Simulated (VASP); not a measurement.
# Sr4Te4Se (a cell with a defect) in VASP: further runs, part 2 of 2

VASP 6.6.1. Earlier steps stand in the parts before.

### Step 4. Single point, PBE

The input, INCAR:

```
PREC = Accurate ; ENCUT = 520
EDIFF = 1E-6 ; ISMEAR = 0
SIGMA = 0.1 ; LREAL = F
LASPH = T ; NELM = 100
ALGO = Fast ; ISIF = 2
LWAVE = F ; LCHARG = F
GGA = PE ; NBANDS = 45
```

The input, KPOINTS:

```
Automatic mesh
0
Gamma
  3 3 2
```

The input, POSCAR:

```
Sr4Te4Se
1.0
   -6.9553050000      0.1000490000      0.0439630000
   -0.0439630000     -0.0996190000      6.7528860000
    3.3556220000      6.7760590000      3.2548430000
Sr Te Se
4 4 1
Direct
    0.0239102856      0.0007487233      0.0261806143
    0.5174710028      0.5111515582      0.0029489045
    0.7579384814      0.7633874915      0.5137188019
    0.2196314698      0.2563767092      0.4934688559
    0.7740177197      0.2269959165      0.5068260780
    0.2475103328      0.7348773448      0.4917542166
    0.0294114726      0.4878957094      0.0043485593
    0.5056322950      0.0033692260      0.0192506638
    0.5912880978      0.9161340476      0.7354076425
```

Potentials or basis: VASP PAW PBE potentials, release 64 (Sr_sv, Te, Se).

Launch:

```bash
$ cat potpaw_PBE.64/Sr_sv/POTCAR potpaw_PBE.64/Te/POTCAR potpaw_PBE.64/Se/POTCAR > POTCAR
$ mpirun -np 1 vasp_std > vasp.out
```

OUTCAR:

```text
PREC = Accurate
   ENCUT = 520
   EDIFF = 1E-6
   ISMEAR = 0
   LREAL = F
   LASPH = T
   NELM = 100
   ISIF = 2
   GGA = PE

 ion  position               nearest neighbor table
   1  0.024  0.001  0.026-   6 3.22   7 3.23   9 3.25   8 3.37   7 3.54   5 3.57   8 3.58   4 4.54
                             3 4.78   4 4.79   2 4.79   4 4.80   3 4.81   2 4.84   3 4.85   2 4.86
   2  0.517  0.511  0.003-   9 2.99   8 3.38   8 3.38   7 3.40   5 3.48   6 3.52   7 3.56   3 4.70
                             4 4.70   1 4.79   3 4.83   1 4.84   4 4.86   1 4.86   1 4.90   4 4.90
   3  0.758  0.763  0.514-   9 2.97   5 3.11   7 3.40   8 3.40   6 3.49   6 3.50   5 3.65   4 4.66
                             2 4.70   4 4.76   1 4.78   1 4.81   2 4.83   1 4.85   4 4.89   2 4.91
   4  0.220  0.256  0.493-   9 2.87   5 3.15   6 3.23   7 3.37   6 3.53   8 3.62   5 3.81   1 4.54
                             3 4.66   2 4.70   3 4.76   1 4.79   1 4.80   2 4.86   3 4.89   2 4.90
   5  0.774  0.227  0.507-   9 2.92   3 3.11   4 3.15   2 3.48   1 3.57   3 3.65   4 3.81
   6  0.248  0.735  0.492-   9 3.07   1 3.22   4 3.23   3 3.49   3 3.50   2 3.52   4 3.53
   7  0.029  0.488  0.004-   1 3.23   4 3.37   3 3.40   2 3.40   1 3.54   2 3.56
   8  0.506  0.003  0.019-   9 2.88   1 3.37   2 3.38   2 3.38   3 3.40   1 3.58   4 3.62
   9  0.591  0.916  0.735-   4 2.87   8 2.88   5 2.92   3 2.97   2 2.99   6 3.07   1 3.25

  LATTYP: Found a triclinic cell.
 ALAT       =     6.7537638410
 B/A-ratio  =     1.8742639426
 C/A-ratio  =     1.2482238977
 COS(alpha) =     0.0089509614
 COS(beta)  =     0.4295426938
 COS(gamma) =     0.7879510579

  Lattice vectors:

 A1 = (  -0.0439630000,  -0.0996190000,   6.7528860000)
 A2 = (  -3.6436460000,   6.7764890000,  10.0516920000)
 A3 = (  -3.3995850000,  -6.8756780000,   3.4980430000)

Analysis of symmetry for initial positions (statically):
=====================================================================
 Subroutine PRICEL returns:
 Original cell was already a primitive cell.

 Routine SETGRP: Setting up the symmetry group for a
 triclinic supercell.

 Subroutine GETGRP returns: Found  1 space group operations
 (whereof  1 operations were pure point group operations)
 out of a pool of  2 trial point group operations.

The static configuration has the point symmetry C_1 .

Analysis of symmetry for dynamics (positions and initial velocities):
=====================================================================
 Subroutine PRICEL returns:
 Original cell was already a primitive cell.

 Routine SETGRP: Setting up the symmetry group for a
 triclinic supercell.

 Subroutine GETGRP returns: Found  1 space group operations
 (whereof  1 operations were pure point group operations)
 out of a pool of  2 trial point group operations.

The dynamic configuration has the point symmetry C_1 .

 Subroutine INISYM returns: Found  1 space group operations
 (whereof  1 operations are pure point group operations),
 and found     1 'primitive' translations

----------------------------------------------------------------------------------------

                                     Primitive cell

  volume of cell :     322.7988

  direct lattice vectors                    reciprocal lattice vectors
[... 67 lines left out ...]
 -0.333333  0.333333  0.500000      2.000000
   k-points           NKPTS =     10   k-points in BZ     NKDIM =     10   number of bands    NBANDS=     45
   number of dos      NEDOS =    301   number of ions     NIONS =      9
   total plane-waves  NPLWV = 172800
   dimension x,y,z NGX =    54 NGY =   50 NGZ =   64
   dimension x,y,z NGXF=   108 NGYF=  100 NGZF=  128
   ions per type =               4   4   1
   NGX,Y,Z   is equivalent  to a cutoff of  12.91, 12.31, 12.92 a.u.
   NGXF,Y,Z  is equivalent  to a cutoff of  25.81, 24.62, 25.85 a.u.
 SYSTEM =  unknown system
   PREC   = accura    normal or accurate (medium, high low for compatibility)
   ISTART =      0    job   : 0-new  1-cont  2-samecut
   ICHARG =      2    charge: 1-file 2-atom 10-const
   ISPIN  =      1    spin polarized calculation?
   LNONCOLLINEAR =      F non collinear calculations
   LSORBIT =      F    spin-orbit coupling
   LASPH  =      T    aspherical Exc in radial PAW
   ENCUT  =  520.0 eV  38.22 Ry    6.18 a.u.  12.93 12.56 15.31*2*pi/ulx,y,z
   NELM   =    100;   NELMIN=  2; NELMDL= -5     # of ELM steps
   EDIFF  = 0.1E-05   stopping-criterion for ELM
   LREAL  =      F    real-space projection
   EDIFFG = 0.1E-04   stopping-criterion for IOM
   NSW    =      0    number of steps for IOM
   IBRION =     -1    ionic relax: 0-MD 1-quasi-New 2-CG
   NFREE  =      0    steps in history (QN), initial steepest desc. (CG)
   ISIF   =      2    stress and relaxation
   ISYM   =      2    0-nonsym 1-usesym 2-fastsym
   POTIM  = 0.5000    time-step for ionic-motion
   TEBEG  =    0.0;   TEEND  =   0.0 temperature during run
   PSTRESS=    0.0 pullay stress
   NELECT =      70.0000    total number of electrons
   NUPDOWN=      -1.0000    fix difference up-down
   EMIN   =  10.00;   EMAX   =-10.00  energy-range for DOS
   EFERMI =   0.00;   METHOD = LEGACY
   ISMEAR =     0;   SIGMA  =   0.10  broadening in eV -4-tet -1-fermi 0-gaus
   EFERMI_NEDOS =   21; number of points for ismear=-14 and -15
   IALGO  =     68    algorithm
   IMIX   =      4    mixing-type and parameters
     AMIX     =   0.40;   BMIX     =  1.00
     AMIX_MAG =   1.60;   BMIX_MAG =  1.00
  volume/ion in A,a.u.               =      35.87       242.04
  Fermi-wavevector in a.u.,A,eV,Ry     =   0.983551  1.858642 13.161903  0.967373
  Thomas-Fermi vector in A             =   2.114717
   LORBIT       =      0    0 simple, 1 ext, 2 COOP (PROOUT), +10 PAW based schemes
   GGA     = PE    functional components
   LHFCALC =     F    Hartree Fock is set to
   AEXX    =    0.0000 exact exchange contribution
   IVDW    =     0    specifies the selected vdW correction
   LEPSILON=     F    determine dielectric tensor
   LRPA    =     F    only Hartree local field effects (RPA)
 non-spin polarized calculation
 RMM-DIIS sequential band-by-band and
 Gauss-broadening in eV      SIGMA  =   0.10
  energy-cutoff  :      520.00
  volume of cell :      322.80
 maximum number of plane-waves:      8716
 NGX is ok and might be reduce to    54
   NGX = 25   NGY = 25   NGZ = 31

 number of electron      70.0000000 magnetization

 Free energy of the ion-electron system (eV)
  ---------------------------------------------------
  ext. energy  EPLUGINS =         0.00000000
  ---------------------------------------------------
  free energy    TOTEN  =       -34.14602113 eV

  energy without entropy =      -34.11457389  energy(sigma->0) =      -34.13029751

 E-fermi :   3.6461     XC(G=0):  -8.5227

 val. band max:        3.6369949063   @ k =   0.0000   0.0000   0.0000
 cond. band min:       3.6512025189   @ k =   0.0000  -0.0000   0.5000
 fundamental gap:      0.0142076126
 Fermi energy:         3.6460668726

 k-point     1 :       0.0000    0.0000    0.0000
  band No.  band energies     occupation
      1     -31.9730      2.00000
      2     -31.9120      2.00000
      3     -31.8648      2.00000
      4     -31.6554      2.00000
      5     -14.0614      2.00000
      6     -14.0301      2.00000
[... 469 lines left out ...]
     44       7.5178      0.00000
     45       7.6054      0.00000

------------------------ aborting loop because EDIFF is reached ----------------------------------------

  FORCE on cell =-STRESS in cart. coord.  units (eV):
  Direction    XX          YY          ZZ          XY          YZ          ZX
  --------------------------------------------------------------------------------------
  -------------------------------------------------------------------------------------
  Total        4.3377098      3.7083779      6.3161455      0.8180274      0.1362348      0.8796368
  in kB       21.5297601     18.4061380     31.3495144      4.0601919      0.6761869      4.3659834
  external PRESSURE =      23.7618042 kB  Pullay stress =       0.0000000 kB

 VOLUME and BASIS-vectors are now :
 -----------------------------------------------------------------------------
  energy-cutoff  :      520.00
  volume of cell :      322.80
      direct lattice vectors                 reciprocal lattice vectors
    -6.955305000  0.100049000  0.043963000    -0.142758277  0.070642229  0.000112726
    -0.043963000 -0.099619000  6.752886000    -0.000085960 -0.070588708  0.147042945
     3.355622000  6.776059000  3.254843000     0.002106573  0.145497603  0.002160104

 POSITION                                       TOTAL-FORCE (eV/Angst)
 -----------------------------------------------------------------------------------
     -0.07848      0.17972      0.09132         0.121236     -0.380426     -0.384089
     -3.61175      0.02083      3.48410         0.138235      0.218238     -0.447648
     -3.58141      3.48077      6.86046        -0.417570     -0.143409     -1.179662
      0.11702      3.34021      3.34710        -0.226546     -0.429452      0.086580
     -3.69279      3.48911      3.21654        -0.253926     -0.654178      1.114198
     -0.10368      3.28371      6.57401         0.544289     -0.158569     -0.372690
     -0.21142     -0.01619      3.31015        -0.309739      0.353845     -0.131429
     -3.45238      0.18070      0.10764         0.329972      0.531730      0.336850
     -1.68512      4.95106      8.60618         0.074050      0.662220      0.977889
 -----------------------------------------------------------------------------------
    total drift:                               -0.000030      0.000541      0.002727

  FREE ENERGIE OF THE ION-ELECTRON SYSTEM (eV)
  ---------------------------------------------------
  free  energy   TOTEN  =       -34.1460211259 eV

  energy  without entropy=      -34.1145738878  energy(sigma->0) =      -34.13029751
```

Wall time 3.2 min (1 thread of Intel Xeon 6975P-C (Granite Rapids), shared host); peak memory 0.48 GiB.

Results:

* Free energy: -34.1460 eV
* Pressure: 2.4 GPa
* Largest force: 1.317 eV/Å
* Band gap on the k mesh: none (metal or under the smearing width)

Forces on the atoms (eV/Å):
```
Sr   0.121 -0.380 -0.384
Sr   0.138  0.218 -0.448
Sr  -0.418 -0.143 -1.180
Sr  -0.227 -0.429  0.087
Te  -0.254 -0.654  1.114
Te   0.544 -0.159 -0.373
Te  -0.310  0.354 -0.131
Te   0.330  0.532  0.337
Se   0.074  0.662  0.978
```

Levels at points of the mesh, in eV from the Fermi level:
```csv
k point,band 32,band 33,band 34,band 35,band 36,band 37,band 38,band 39
"(0.00, 0.00, 0.00)",-1.17,-1.12,-1.00,-0.21,-0.01,1.26,2.07,2.50
"(0.00, 0.00, 0.50)",-1.43,-1.39,-0.68,0.01,0.05,1.12,1.33,2.12
```

Caveat: the k mesh is coarse (spacing up to 0.46 Å⁻¹), so the values aren't converged. Spin-orbit coupling is left out, which matters for the levels of Te.
